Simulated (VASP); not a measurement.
BaCd₂P₂ (space group P-3m1): computed properties

These are LDA (Ceperley-Alder, Perdew-Zunger), VASP's LDA PAW potentials (set 64) (plane waves; VASP 6.6.1) values and carry that method's errors.

- space group: P-3m1 (164)
- cell: a = b = 4.331 Å, c = 7.406 Å, α = β = 90.00°, γ = 120.00°
- volume per atom: 24.06 Å^3/atom
- band gap (over mesh and band path): 0.67 eV
- smallest direct gap (over mesh and band path): 0.78 eV
- band-edge character without spin-orbit coupling: indirect, Γ to A
- band gap with spin-orbit coupling: 0.63 eV
- density: 5.85 g/cm³
- optical Γ-point spectrum: 69 (×2), 88 (×2), 108, 129, 189, 234 (×2), 249 (×2), 268 cm⁻¹

Space group P-3m1 (No. 164); a = b = 4.3309 Å, c = 7.4062 Å, α = β = 90.00°, γ = 120.00°

| atom | site | symmetry | x | y | z |
|---|---|---|---|---|---|
| Ba | 1a | -3m. | 0.0000 | 0.0000 | 0.0000 |
| Cd | 2d | 3m. | 0.6667 | 0.3333 | 0.3693 |
| P | 2d | 3m. | 0.3333 | 0.6667 | 0.2657 |

Unless said otherwise, spin-orbit coupling is left out, though it shifts the bands of the heavy elements here.

The structure comes from a computed database's BaCd2P2 entry (P-3m1); how it stands against other phases isn't given here. It was relaxed first, which changed the volume by -7 %. Symmetry was kept, so distortions that lower it aren't found.
